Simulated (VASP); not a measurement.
These are PBE GGA, VASP's PBE PAW potentials (set 64) (plane waves; VASP) values and carry that method's errors.

A VASP calculation is set up with these files.

INCAR:
```
# general
SYSTEM =MoC
PREC   =Accurate
ENCUT  =520   # plane-wave cut-off (eV)
LREAL  =.FALSE.   # projection in real space or not
LASPH  =.TRUE.   # aspherical one-centre terms

# electronic loop
EDIFF  =1E-7
NELM   =100
ALGO   =Normal
LMAXMIX=4   # l cut-off of mixed one-centre charges

# smearing
ISMEAR =-5

# functional
GGA    =PE   # PBE

# ions
ISIF   =2   # forces and stress, cell fixed

# output
LWAVE  =.FALSE.
LCHARG =.TRUE.
LORBIT =11   # lm-projected
NEDOS  =601   # DOS grid

# other
LEFG   =.TRUE.
```

File POSCAR:
```
MoC
1
    2.9140582595     0.0000000000     0.0000000000
   -1.4570291298     2.5236486797    -0.0000000000
    0.0000000000     0.0000000000     5.7223951143
Mo C
2 2
Direct
  0.0000000000   0.0000000000   0.0000000000
  0.0000000000   0.0000000000   0.5000000000
  0.3333330000   0.6666670000   0.2500000000
  0.6666670000   0.3333330000   0.7500000000
```

File KPOINTS:
```
Regular mesh
0
Gamma
 13 13 6
```

POTCAR, in this order: Mo_sv C (PBE.64 set). Program: vasp_std.

The run wrote:

OUTCAR:
```
 ion  position               nearest neighbor table
   1  0.000  0.000  0.000-   3 2.21   4 2.21   4 2.21   3 2.21   4 2.21   3 2.21   2 2.86   2 2.86
  LATTYP: Found a hexagonal cell.
 ALAT       =     2.9140582595
 C/A-ratio  =     1.9637202158
 Subroutine PRICEL returns:
 Original cell was already a primitive cell.
 Subroutine GETGRP returns: Found 24 space group operations
The static configuration has the point symmetry D_3d.
 The point group associated with its full space group is D_6h.
The dynamic configuration has the point symmetry D_3d.
 Subroutine INISYM returns: Found 24 space group operations
 Subroutine IBZKPT returns following result:
 Found     84 irreducible k-points:

 Following reciprocal coordinates:
            Coordinates               Weight
  0.000000  0.000000  0.000000      1.000000
  0.076923  0.000000  0.000000      6.000000
  0.153846  0.000000  0.000000      6.000000
  0.230769 -0.000000  0.000000      6.000000
  0.307692  0.000000  0.000000      6.000000
  0.384615  0.000000  0.000000      6.000000
  0.461538 -0.000000  0.000000      6.000000
  0.076923  0.076923  0.000000      6.000000
...
```

**OSZICAR**
```
       N       E                     dE             d eps       ncg     rms          rms(c)
DAV:   1     0.331230667860E+03    0.33123E+03   -0.21378E+04  3696   0.168E+03
DAV:   2    -0.312297114435E+02   -0.36246E+03   -0.35690E+03  4178   0.478E+02
DAV:   3    -0.467259806845E+02   -0.15496E+02   -0.15352E+02  5070   0.868E+01
DAV:   4    -0.469376676965E+02   -0.21169E+00   -0.21142E+00  4068   0.946E+00
DAV:   5    -0.469418882841E+02   -0.42206E-02   -0.41882E-02  4698   0.119E+00    0.427E+01
DAV:   6    -0.409358851427E+02    0.60060E+01   -0.58860E+01  4116   0.435E+01    0.740E+00
DAV:   7    -0.402492137492E+02    0.68667E+00   -0.68827E+00  4168   0.146E+01    0.748E+00
DAV:   8    -0.401856083104E+02    0.63605E-01   -0.45161E-01  4346   0.478E+00    0.442E-01
DAV:   9    -0.401865672445E+02   -0.95893E-03   -0.15589E-02  4494   0.822E-01    0.268E-01
DAV:  10    -0.401859702281E+02    0.59702E-03   -0.35392E-03  5274   0.476E-01    0.868E-02
DAV:  11    -0.401862522765E+02   -0.28205E-03   -0.11061E-03  4220   0.167E-01    0.296E-02
DAV:  12    -0.401861288594E+02    0.12342E-03   -0.94980E-05  4404   0.424E-02    0.318E-03
DAV:  13    -0.401861267255E+02    0.21338E-05   -0.25274E-06  3784   0.104E-02    0.130E-03
DAV:  14    -0.401861309721E+02   -0.42465E-05   -0.12322E-07  2552   0.242E-03    0.868E-04
DAV:  15    -0.401861306435E+02    0.32856E-06   -0.12235E-08  2256   0.861E-04    0.292E-04
DAV:  16    -0.401861300883E+02    0.55517E-06   -0.34509E-09  2232   0.502E-04    0.106E-04
DAV:  17    -0.401861300843E+02    0.40345E-08   -0.67083E-10  2130   0.210E-04
   1 F= -.40186130E+02 E0= -.40186130E+02  d E =0.000000E+00
```

File OUTCAR:
```
------------------------ aborting loop because EDIFF is reached ----------------------------------------
  FORCE on cell =-STRESS in cart. coord.  units (eV):
  Direction    XX          YY          ZZ          XY          YZ          ZX
  --------------------------------------------------------------------------------------
  Total        0.1167401      0.1167401     -0.2888876     -0.0000000      0.0000000      0.0000000
  in kB        4.4445286      4.4445293    -10.9985286     -0.0000000      0.0000000      0.0000000
  external PRESSURE =      -0.7031569 kB  Pullay stress =       0.0000000 kB
  volume of cell :       42.08
      direct lattice vectors                 reciprocal lattice vectors
     2.914058259  0.000000000  0.000000000     0.343164038  0.198125834  0.000000000
    -1.457029130  2.523648680  0.000000000     0.000000000  0.396251668  0.000000000
     0.000000000  0.000000000  5.722395114     0.000000000  0.000000000  0.174752002
 POSITION                                       TOTAL-FORCE (eV/Angst)
 -----------------------------------------------------------------------------------
      0.00000      0.00000      0.00000         0.000000     -0.000000     -0.000000
      0.00000      0.00000      2.86120         0.000000     -0.000000     -0.000000
     -0.00000      1.68243      1.43060         0.000000      0.000000      0.000000
      1.45703      0.84122      4.29180        -0.000000      0.000000      0.000000
 -----------------------------------------------------------------------------------
    total drift:                                0.000000     -0.000000      0.000000
  FREE ENERGIE OF THE ION-ELECTRON SYSTEM (eV)
  ---------------------------------------------------
  free  energy   TOTEN  =       -40.1861300843 eV

  energy  without entropy=      -40.1861300843  energy(sigma->0) =      -40.18613008

 total charge

# of ion       s       p       d       tot
------------------------------------------
    1        2.317   6.272   3.959  12.547
    2        2.317   6.272   3.959  12.547
    3        0.879   1.487   0.000   2.366
    4        0.879   1.487   0.000   2.366
--------------------------------------------------
tot          6.391  15.517   7.917  29.826

 Electric field gradients after diagonalization (V/A^2)
 (convention: |V_zz| > |V_xx| > |V_yy|)
----------------------------------------------------------------------
 ion       V_xx      V_yy      V_zz     asymmetry (V_yy - V_xx)/ V_zz
----------------------------------------------------------------------
   1      41.095    41.093   -82.188       0.000
   2      41.095    41.093   -82.188       0.000
   3       0.984     0.983    -1.966       0.000
   4       0.984     0.983    -1.966       0.000
```
(Selected blocks of OUTCAR.)

For a metal the tetrahedron method with Blöchl corrections gives inexact stress and forces.

The structure was generated: MoC was put into the NiAs type type (P6_3/mmc), which need not be its known phase. It was relaxed first, which changed the volume by -29 %.
